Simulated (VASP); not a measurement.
A convergence study with VASP on TmTe (space group I4mm): one setting is varied, all else stays as given below, so the limit is that of these other settings. The cell's lengths are 1 % over those of the tabulated start and one atom is moved, so it is off equilibrium.

```xyz
2
Lattice="0.0000 3.0583 3.0583 3.0583 0.0000 3.0583 3.0583 3.0583 0.0000" Properties=species:S:1:pos:R:3 pbc="T T T"
Tm     3.0583     3.0583     3.0583
Te     0.0606     0.0000     0.0000
```

The numbers are results of PBEsol GGA, VASP's PBE PAW potentials (set 64) (plane waves; VASP), not measurements. The tightest run used: 1000 eV cut-off, 12×12×12 Γ-centred mesh, first-order Methfessel-Paxton smearing of 0.10 eV, potentials Tm_3 Te.

The 4f electrons are frozen in the core of the lanthanide potential, so 4f levels, which can set the real gap, and their magnetism are missing.

### Question
The settings run are ENCUT = 150; ENCUT = 250; ENCUT = 350; ENCUT = 450; ENCUT = 550; ENCUT = 600; ENCUT = 650; ENCUT = 700; ENCUT = 750; ENCUT = 800; ENCUT = 850; ENCUT = 1000. From which on does the energy per atom stay within 0.002 eV/atom of the tightest run?

### Answer
From ENCUT = 250 on: it is off by 0.0010 there and by no more than 0.002 in any finer run, while ENCUT = 150 is off by 0.0161.
| setting | E (eV/atom) | pressure (GPa) | plane waves | difference judged (eV/atom) |
|---|---|---|---|---|
| ENCUT = 150 | -5.3983 | -4.44 | 259 | 0.0161 |
| ENCUT = 250 | -5.4134 | -3.90 | 532 | 0.0010 |
| ENCUT = 350 | -5.4142 | -3.89 | 881 | 0.0003 |
| ENCUT = 450 | -5.4144 | -3.89 | 1258 | 0.0001 |
| ENCUT = 550 | -5.4144 | -3.88 | 1700 | 0.0001 |
| ENCUT = 600 | -5.4144 | -3.88 | 1932 | 0.0000 |
| ENCUT = 650 | -5.4144 | -3.88 | 2180 | 0.0000 |
| ENCUT = 700 | -5.4144 | -3.88 | 2450 | 0.0000 |
| ENCUT = 750 | -5.4144 | -3.88 | 2701 | 0.0000 |
| ENCUT = 800 | -5.4144 | -3.88 | 2959 | 0.0000 |
| ENCUT = 850 | -5.4144 | -3.88 | 3250 | 0.0000 |
| ENCUT = 1000 | -5.4145 | -3.88 | 4128 | 0.0000 |

Left out are rungs that failed or repeat a setting and relaxations that didn't move; long series are thinned to 24 rows.

The structure comes from a computed database's TmTe entry (space group no. 225); how it stands against other phases isn't given here. The cell was not relaxed at this level, it is distorted from the ideal structure. The electron count is odd and the run is not spin-polarised, which forces a metal.
